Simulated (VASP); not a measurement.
# MnGePd (P6mm) in VASP: a series of runs

Runs on MnGePd. Level: PBE. Tasks: single point, relaxation of cell and atoms.

Everything below comes from runs of VASP 6.6.1. Logs are shortened: lines on timing, memory, paths and dates and some standing lists are left out, and cuts for length are marked.

### 1 The cell of the first run

Symmetry: P6mm, No. 183, hexagonal system. The conventional cell has a = 3.009 Å, b = 3.009 Å, c = 6.249 Å, α = 90.00°, β = 90.00°, γ = 120.00°. Mn (site symmetry 6mm) has 1 Ge at 1.62 Å and 1 Pd at 1.89 Å within 2.2 Å. Within 2.2 Å of Ge (site symmetry 6mm) lie 1 Mn at 1.62 Å. Within 2.5 Å of Pd (site symmetry 6mm) lie 1 Mn at 1.89 Å.

The cell was generated, and may not be a known phase.

### 2 Single point, PBE, collinear spin, ferromagnetic start

INCAR

```
SYSTEM = MnGePd
  ALGO = Normal
  EDIFF = 1E-6
  ENCUT = 500
  GGA = PE
  GGA_COMPAT = .False.
  ISIF = 2
  ISMEAR = 0
  ISPIN = 2
  LASPH = .True.
  LCHARG = .False.
  LMAXMIX = 4
  LORBIT = 11
  LREAL = .False.
  LWAVE = .False.
  MAGMOM = 4 0 0
  NBANDS = 30
  NELM = 200
  PREC = Accurate
  SIGMA = 0.1
```

KPOINTS

```
k-points
0
Gamma
  6 6 4
  0 0 0
```

POSCAR

```
MnGePd
1.0
    3.0090306000      0.0000000000      0.0000000000
   -1.5045153000      2.6058969400      0.0000000000
    0.0000000000      0.0000000000      6.2487032500
Mn Ge Pd
1 1 1
Direct
    0.0000000000      0.0000000000      0.3386079100
    0.0000000000      0.0000000000      0.0793928700
    0.0000000000      0.0000000000      0.6412386000
```

Potentials or basis: VASP PAW PBE potentials, release 64 (Mn_pv, Ge_d, Pd).

Command:

```sh
$ cat potpaw_PBE.64/Mn_pv/POTCAR potpaw_PBE.64/Ge_d/POTCAR potpaw_PBE.64/Pd/POTCAR > POTCAR
$ mpirun -np 1 vasp_std > vasp.out
```

OUTCAR:

```text
SYSTEM = MnGePd
   EDIFF = 1E-6
   ENCUT = 500
   GGA = PE
   ISIF = 2
   ISMEAR = 0
   ISPIN = 2
   LASPH = .True.
   LORBIT = 11
   LREAL = .False.
   NELM = 200
   PREC = Accurate

 ion  position               nearest neighbor table
   1  0.000  0.000  0.339-   2 1.62   3 1.89
   2  0.000  0.000  0.079-   1 1.62   3 2.74
   3  0.000  0.000  0.641-   1 1.89   2 2.74

  LATTYP: Found a hexagonal cell.
 ALAT       =     3.0090306000
 C/A-ratio  =     2.0766499516

  Lattice vectors:

 A1 = (   3.0090306000,   0.0000000000,   0.0000000000)
 A2 = (  -1.5045153000,   2.6058969400,   0.0000000000)
 A3 = (   0.0000000000,   0.0000000000,   6.2487032500)

Analysis of symmetry for initial positions (statically):
=====================================================================
 Subroutine PRICEL returns:
 Original cell was already a primitive cell.

 Routine SETGRP: Setting up the symmetry group for a
 hexagonal supercell.

 Subroutine GETGRP returns: Found 12 space group operations
 (whereof 12 operations were pure point group operations)
 out of a pool of 24 trial point group operations.

The static configuration has the point symmetry C_6v.

Analysis of symmetry for dynamics (positions and initial velocities):
=====================================================================
 Subroutine PRICEL returns:
 Original cell was already a primitive cell.

 Routine SETGRP: Setting up the symmetry group for a
 hexagonal supercell.

 Subroutine GETGRP returns: Found 12 space group operations
 (whereof 12 operations were pure point group operations)
 out of a pool of 24 trial point group operations.

The dynamic configuration has the point symmetry C_6v.

Analysis of structural, dynamic, and magnetic symmetry:
=====================================================================
 Subroutine PRICEL returns:
 Original cell was already a primitive cell.

 Routine SETGRP: Setting up the symmetry group for a
 hexagonal supercell.

 Subroutine GETGRP returns: Found 12 space group operations
 (whereof 12 operations were pure point group operations)
 out of a pool of 24 trial point group operations.

The overall configuration has the point symmetry C_6v.

 Subroutine INISYM returns: Found 12 space group operations
 (whereof 12 operations are pure point group operations),
 and found     1 'primitive' translations

----------------------------------------------------------------------------------------

                                     Primitive cell

  volume of cell :      48.9975

  direct lattice vectors                    reciprocal lattice vectors
     3.009030600  0.000000000  0.000000000     0.332332945  0.191872515  0.000000000
    -1.504515300  2.605896940  0.000000000     0.000000000  0.383745030  0.000000000
     0.000000000  0.000000000  6.248703250     0.000000000  0.000000000  0.160033204

  length of vectors
     3.009030600  3.009030600  6.248703250     0.383745030  0.383745030  0.160033204

  position of ions in fractional coordinates (direct lattice)
     0.000000000  0.000000000  0.338607910
     0.000000000  0.000000000  0.079392870
     0.000000000  0.000000000  0.641238600

  ion indices of the primitive-cell ions
   primitive index   ion index
                 1           1
                 2           2
                 3           3

----------------------------------------------------------------------------------------

 KPOINTS: k-points

Automatic generation of k-mesh.
 Grid dimensions read from file:
 generate k-points for:    6    6    4

 Generating k-lattice:

  Cartesian coordinates                     Fractional coordinates (reciprocal lattice)
     0.055388824  0.031978753  0.000000000     0.166666667  0.000000000  0.000000000
     0.000000000  0.063957505  0.000000000     0.000000000  0.166666667  0.000000000
     0.000000000  0.000000000  0.040008301     0.000000000  0.000000000  0.250000000

  Length of vectors
     0.063957505  0.063957505  0.040008301

  Shift w.r.t. Gamma in fractional coordinates (k-lattice)
     0.000000000  0.000000000  0.000000000

 Subroutine IBZKPT returns following result:
 ===========================================

 Found     21 irreducible k-points:

 Following reciprocal coordinates:
            Coordinates               Weight
  0.000000  0.000000  0.000000      1.000000
  0.166667  0.000000  0.000000      6.000000
  0.333333  0.000000  0.000000      6.000000
  0.500000  0.000000  0.000000      3.000000
  0.166667  0.166667  0.000000      6.000000
  0.333333  0.166667  0.000000     12.000000
[... 13 lines left out ...]
  0.333333  0.166667  0.500000     12.000000
  0.333333  0.333333  0.500000      2.000000
   k-points           NKPTS =     21   k-points in BZ     NKDIM =     21   number of bands    NBANDS=     30
   number of dos      NEDOS =    301   number of ions     NIONS =      3
   total plane-waves  NPLWV =  27648
   dimension x,y,z NGX =    24 NGY =   24 NGZ =   48
[... 30 lines left out ...]
   EFERMI_NEDOS =   21; number of points for ismear=-14 and -15
   IALGO  =     38    algorithm
   IMIX   =      4    mixing-type and parameters
     AMIX     =   0.40;   BMIX     =  1.00
     AMIX_MAG =   1.60;   BMIX_MAG =  1.00
  volume/ion in A,a.u.               =      16.33       110.22
  Fermi-wavevector in a.u.,A,eV,Ry     =   1.490794  2.817191 30.238476  2.222465
  Thomas-Fermi vector in A             =   2.603530
   LORBIT       =     11    0 simple, 1 ext, 2 COOP (PROOUT), +10 PAW based schemes
   GGA     = PE    functional components
   LHFCALC =     F    Hartree Fock is set to
   AEXX    =    0.0000 exact exchange contribution
   IVDW    =     0    specifies the selected vdW correction
   LEPSILON=     F    determine dielectric tensor
   LRPA    =     F    only Hartree local field effects (RPA)
 spin polarized calculation
 Gauss-broadening in eV      SIGMA  =   0.10
  energy-cutoff  :      500.00
  volume of cell :       49.00
 maximum number of plane-waves:      1283
 NGX is ok and might be reduce to    24
   NGX = 11   NGY = 11   NGZ = 23

 number of electron      37.0000009 magnetization       2.4877848

 Free energy of the ion-electron system (eV)
  ---------------------------------------------------
  ext. energy  EPLUGINS =         0.00000000
  ---------------------------------------------------
  free energy    TOTEN  =        -7.97803349 eV

  energy without entropy =       -7.96757057  energy(sigma->0) =       -7.97280203

 E-fermi :   7.6495     XC(G=0): -11.7659

 val. band max:        7.6118271524   @ k =   0.3333   0.0000   0.2500
 cond. band min:       7.6542568265   @ k =   0.5000   0.0000   0.0000
 fundamental gap:      0.0424296741
 Fermi energy:         7.6494667217

 spin component 1

 k-point     1 :       0.0000    0.0000    0.0000
  band No.  band energies     occupation
      1     -42.2636      1.00000
      2     -41.1828      1.00000
      3     -41.1828      1.00000
      4     -17.5689      1.00000
      5     -17.4417      1.00000
      6     -17.4417      1.00000
[... 22 lines left out ...]
     29      22.6560      0.00000
     30      24.4480      0.00000
[... 628 lines left out ...]
 k-point    21 :       0.3333    0.3333    0.5000
  band No.  band energies     occupation
      1     -42.2530      1.00000
      2     -41.2379      1.00000
      3     -41.2379      1.00000
      4     -17.5087      1.00000
      5     -17.4735      1.00000
      6     -17.4735      1.00000
[... 22 lines left out ...]
     29      18.6733      0.00000
     30      18.6733      0.00000
 Fermi energy:         7.6494667217

 spin component 2

 k-point     1 :       0.0000    0.0000    0.0000
  band No.  band energies     occupation
      1     -40.6450      1.00000
      2     -38.6998      1.00000
      3     -38.6998      1.00000
      4     -17.5259      1.00000
      5     -17.4111      1.00000
      6     -17.4111      1.00000
[... 22 lines left out ...]
     29      22.7064      0.00000
     30      24.3175      0.00000
[... 629 lines left out ...]
  band No.  band energies     occupation
      1     -40.6335      1.00000
      2     -38.7610      1.00000
      3     -38.7610      1.00000
      4     -17.4629      1.00000
      5     -17.4425      1.00000
      6     -17.4425      1.00000
[... 22 lines left out ...]
     29      18.8509      0.00000
     30      18.8509      0.00000

------------------------ aborting loop because EDIFF is reached ----------------------------------------

  FORCE on cell =-STRESS in cart. coord.  units (eV):
  Direction    XX          YY          ZZ          XY          YZ          ZX
  --------------------------------------------------------------------------------------
  -------------------------------------------------------------------------------------
  Total       -2.1473091     -2.1473091     65.8755396      0.0000000     -0.0000000      0.0000000
  in kB      -70.2152434    -70.2152433   2154.0760269      0.0000000     -0.0000000      0.0000000
  external PRESSURE =     671.2151801 kB  Pullay stress =       0.0000000 kB

 VOLUME and BASIS-vectors are now :
 -----------------------------------------------------------------------------
  energy-cutoff  :      500.00
  volume of cell :       49.00
      direct lattice vectors                 reciprocal lattice vectors
     3.009030600  0.000000000  0.000000000     0.332332945  0.191872515  0.000000000
    -1.504515300  2.605896940  0.000000000     0.000000000  0.383745030  0.000000000
     0.000000000  0.000000000  6.248703250     0.000000000  0.000000000  0.160033204

 POSITION                                       TOTAL-FORCE (eV/Angst)
 -----------------------------------------------------------------------------------
      0.00000      0.00000      2.11586         0.000000      0.000000     17.961842
      0.00000      0.00000      0.49610        -0.000000     -0.000000    -29.333440
      0.00000      0.00000      4.00691         0.000000      0.000000     11.371598
 -----------------------------------------------------------------------------------
    total drift:                               -0.000000     -0.000001      0.000149

  FREE ENERGIE OF THE ION-ELECTRON SYSTEM (eV)
  ---------------------------------------------------
  free  energy   TOTEN  =        -7.9780334944 eV

  energy  without entropy=       -7.9675705663  energy(sigma->0) =       -7.97280203

 total charge

# of ion       s       p       d       tot
------------------------------------------
    1        0.431   6.456   5.802  12.688
    2        1.349   1.303  10.274  12.926
    3        0.489   0.433   8.650   9.573
--------------------------------------------------
tot          2.269   8.192  24.726  35.187

 magnetization (x)

# of ion       s       p       d       tot
------------------------------------------
    1        0.005   0.028   2.090   2.123
    2       -0.007   0.015   0.040   0.049
    3        0.007   0.009   0.305   0.321
--------------------------------------------------
tot          0.005   0.053   2.435   2.493
```

Wall time 58 s (1 thread of Intel Xeon 8259CL, shared host); peak memory 0.22 GiB.

Results:

| Quantity | Value |
| --- | --- |
| Free energy | -7.9780 eV |
| Pressure | 67.1 GPa |
| Largest force | 29.333 eV/Å |
| Net moment | 2.49 μB per cell |
| Site moments | Mn +2.12; Ge +0.05; Pd +0.32 μB |
| Valence electrons inside the program's atomic spheres | Mn 12.69; Ge 12.93; Pd 9.57 |

Forces in eV/Å, atoms in the order of the input:
```
Mn    0.000   0.000  17.962
Ge    0.000   0.000 -29.333
Pd    0.000   0.000  11.372
```

Caveat: the k points lie up to 0.40 Å⁻¹ apart; atoms lie so close that the PAW spheres overlap strongly, which falsifies energies and pressures; forces of over 1 eV/Å act on the atoms, so gaps and moduli don't describe the material at rest.

### 3 Single point, PBE, collinear spin, ferromagnetic start

This run uses another cell than the first one, of 17.01 Å³/atom.

INCAR

```
SYSTEM = MnGePd
PREC = Accurate
ENCUT = 500
EDIFF = 1E-6
ISMEAR = 0
SIGMA = 0.1
LREAL = .False.
LASPH = .True.
NELM = 200
ALGO = Normal
ISIF = 2
LWAVE = .False.
LCHARG = .False.
ISPIN = 2
MAGMOM = 4 0 0
LORBIT = 11
LMAXMIX = 4
GGA = PE
NBANDS = 30
GGA_COMPAT = .False.
```

KPOINTS

```
Automatic mesh
0
Gamma
  6 6 4
  0 0 0
```

POSCAR

```
MnGePd
1.0
    2.7989241882      0.0000000000      0.0000000000
   -1.3994620941      2.4239394503      0.0000000000
    0.0000000000      0.0000000000      7.5212631034
Mn Ge Pd
1 1 1
Direct
    0.0000000000      0.0000000000      0.3537538318
    0.0000000000      0.0000000000      0.0179507261
    0.0000000000      0.0000000000      0.6875348220
```

Potentials or basis: VASP PAW PBE potentials, release 64 (Mn_pv, Ge_d, Pd).

Command:

```sh
$ cat potpaw_PBE.64/Mn_pv/POTCAR potpaw_PBE.64/Ge_d/POTCAR potpaw_PBE.64/Pd/POTCAR > POTCAR
$ mpirun -np 1 vasp_std > vasp.out
```

Run time: 74 s. Hardware: 1 thread of Intel Xeon 8259CL, shared host; peak memory 0.21 GiB.

Results (log left out):

```
Free energy                                           : -17.7585 eV
Pressure                                              : 0.3 GPa
Largest force                                         : 0.038 eV/Å
Net moment                                            : 3.89 μB per cell
Site moments                                          : Mn +3.49; Ge +0.00; Pd +0.21 μB
Valence electrons inside the program's atomic spheres : Mn 11.52; Ge 12.30; Pd 9.41
```

Forces on the atoms (eV/Å):
```
Mn   0.000  0.000  0.017
Ge   0.000  0.000 -0.038
Pd   0.000  0.000  0.022
```

Stress tensor (GPa, compression positive):
```
0.10 0.00 0.00
0.00 0.10 0.00
0.00 0.00 0.64
```

Levels at points of the mesh, in eV from the Fermi level:
Spin up:
| k point | band 19 | band 20 | band 21 | band 22 | band 23 | band 24 |
| --- | --- | --- | --- | --- | --- | --- |
| (0.00, 0.00, 0.00) | -1.67 | -0.92 | -0.92 | 3.02 | 5.30 | 10.22 |
| (0.50, 0.00, 0.00) | -0.56 | -0.12 | 1.40 | 2.16 | 3.06 | 4.70 |
| (0.00, 0.00, 0.50) | -1.65 | -0.94 | -0.94 | 0.57 | 9.28 | 10.27 |
| (0.50, 0.00, 0.50) | -0.12 | -0.06 | 0.22 | 1.60 | 4.26 | 4.60 |
Spin down:
| k point | band 15 | band 16 | band 17 | band 18 | band 19 | band 20 |
| --- | --- | --- | --- | --- | --- | --- |
| (0.00, 0.00, 0.00) | -1.16 | -1.16 | -1.12 | 1.13 | 1.13 | 2.49 |
| (0.50, 0.00, 0.00) | -1.23 | -0.22 | -0.03 | 0.07 | 2.03 | 2.09 |
| (0.00, 0.00, 0.50) | -1.68 | -1.16 | -1.16 | 1.13 | 1.13 | 1.92 |
| (0.50, 0.00, 0.50) | -0.93 | 0.07 | 0.61 | 0.78 | 1.40 | 2.04 |

Caveat: the k points lie up to 0.43 Å⁻¹ apart.

### 4 Relaxation of cell and atoms, PBE, collinear spin, ferromagnetic start

INCAR

```
SYSTEM = MnGePd
  ALGO = Normal
  EDIFF = 1E-7
  EDIFFG = -0.04
  ENCUT = 500
  GGA = PE
  GGA_COMPAT = .False.
  IBRION = 2
  ISIF = 3
  ISMEAR = 0
  ISPIN = 2
  LASPH = .True.
  LCHARG = .False.
  LMAXMIX = 4
  LORBIT = 11
  LREAL = .False.
  LWAVE = .False.
  MAGMOM = 4 0 0
  NELM = 200
  NELMIN = 4
  NSW = 90
  PREC = Accurate
  SIGMA = 0.1
```

KPOINTS

```
k-points
0
Gamma
  6 6 4
  0 0 0
```

POSCAR

```
MnGePd
1.0
    3.0090306000      0.0000000000      0.0000000000
   -1.5045153000      2.6058969400      0.0000000000
    0.0000000000      0.0000000000      6.2487032500
Mn Ge Pd
1 1 1
Direct
    0.0000000000      0.0000000000      0.3386079100
    0.0000000000      0.0000000000      0.0793928700
    0.0000000000      0.0000000000      0.6412386000
```

Command:

```sh
$ cat potpaw_PBE.64/Mn_pv/POTCAR potpaw_PBE.64/Ge_d/POTCAR potpaw_PBE.64/Pd/POTCAR > POTCAR
$ mpirun -np 1 vasp_std > vasp.out
```

It took 23 min on 1 thread of Intel Xeon 8259CL, shared host; peak memory 0.23 GiB.

It converged, with:

```
Free energy                                           : -17.7422 eV
Relaxed volume                                        : 16.99 Å³/atom
Relaxed cell                                          : a = 2.798 Å, b = 2.798 Å, c = 7.517 Å, α = 90.00°, β = 90.00°, γ = 120.00°
Space group after relaxing (to 0.1 Å)                 : P6mm (No. 183)
Pressure after relaxing                               : 0.2 GPa
Largest force after relaxing                          : 0.038 eV/Å
Net moment                                            : 3.89 μB per cell
Site moments                                          : Mn +3.50; Ge +0.00; Pd +0.21 μB
Valence electrons inside the program's atomic spheres : Mn 11.52; Ge 12.30; Pd 9.41
```

Forces in eV/Å, atoms in the order of the input:
```
Mn   0.000  0.000  0.038
Ge   0.000  0.000 -0.016
Pd   0.000  0.000 -0.022
```

Stress tensor (GPa, compression positive):
```
0.14 0.00 0.00
0.00 0.14 0.00
0.00 0.00 0.34
```

Final structure:
```yaml
crystal:
  lattice:
    - [2.79847, 0.00000, 0.00000]
    - [-1.39924, 2.42355, 0.00000]
    - [0.00000, 0.00000, 7.51694]
  atoms:
    - { symbol: Mn, position: [0.00000, 0.00000, 0.35346] }
    - { symbol: Ge, position: [0.00000, 0.00000, 0.01768] }
    - { symbol: Pd, position: [0.00000, 0.00000, 0.68809] }
```

Levels at points of the mesh, in eV from the Fermi level:
Spin up:
| k point | band 19 | band 20 | band 21 | band 22 | band 23 | band 24 |
| --- | --- | --- | --- | --- | --- | --- |
| (0.00, 0.00, 0.00) | -1.67 | -0.93 | -0.93 | 3.03 | 5.30 | 10.22 |
| (0.50, 0.00, 0.00) | -0.56 | -0.12 | 1.41 | 2.16 | 3.05 | 4.69 |
| (0.00, 0.00, 0.50) | -1.65 | -0.95 | -0.95 | 0.58 | 9.32 | 10.38 |
| (0.50, 0.00, 0.50) | -0.12 | -0.06 | 0.22 | 1.61 | 4.26 | 4.60 |
Spin down:
| k point | band 13 | band 14 | band 15 | band 16 | band 17 | band 18 | band 19 | band 20 | band 21 | band 22 |
| --- | --- | --- | --- | --- | --- | --- | --- | --- | --- | --- |
| (0.00, 0.00, 0.00) | -2.32 | -2.32 | -1.16 | -1.16 | -1.11 | 1.13 | 1.13 | 2.49 | 2.49 | 3.48 |
| (0.50, 0.00, 0.00) | -2.38 | -1.65 | -1.23 | -0.22 | -0.02 | 0.07 | 2.04 | 2.09 | 2.95 | 3.48 |
| (0.00, 0.00, 0.50) | -2.32 | -2.32 | -1.67 | -1.16 | -1.16 | 1.13 | 1.13 | 1.93 | 2.48 | 2.48 |
| (0.50, 0.00, 0.50) | -3.14 | -1.64 | -0.93 | 0.07 | 0.61 | 0.78 | 1.40 | 2.04 | 2.51 | 2.95 |

Caveat: the k points lie up to 0.43 Å⁻¹ apart in the final cell; a cell axis changed by over 15 % at a fixed basis, so the end point is rough.

### 5 The runs side by side

| task | cell | gap on the mesh (eV) | pressure (GPa) | moment (μB) | largest force (eV/Å) |
| --- | --- | --- | --- | --- | --- |
| single point | a = 3.009, b = 3.009, c = 6.249 Å, angles 90.0, 90.0, 120.0°, 3 atoms, atomic positions A | none | 67.1 | 2.49 | 29.33 |
| single point | a = 2.799, b = 2.799, c = 7.521 Å, angles 90.0, 90.0, 120.0°, 3 atoms, atomic positions B | none | 0.3 | 3.89 | 0.04 |
| relaxation of cell and atoms | relaxed from a = 3.009, b = 3.009, c = 6.249 Å, angles 90.0, 90.0, 120.0°, 3 atoms, atomic positions A | none | 0.2 | 3.89 | 0.04 |

Alike in all rows: level PBE; potentials or basis VASP PAW PBE potentials, release 64 (Mn_pv, Ge_d, Pd); spin collinear, ferromagnetic start; k mesh 6 × 6 × 4; cutoff (eV) 500; smearing gaussian 0.1 eV.

Caveats: all runs use coarse meshes; atoms lie so close that the PAW spheres overlap strongly, which falsifies energies and pressures (at least some runs); forces of over 1 eV/Å act on the atoms, so gaps and moduli don't describe the material at rest (at least some runs); a cell axis changed by over 15 % at a fixed basis, so the end point is rough (at least some runs).

Total energies depend on the potentials used, so only differences within one code and one set of settings carry meaning.

The gap in the log of VASP goes by the Fermi energy; the results here count the filled bands.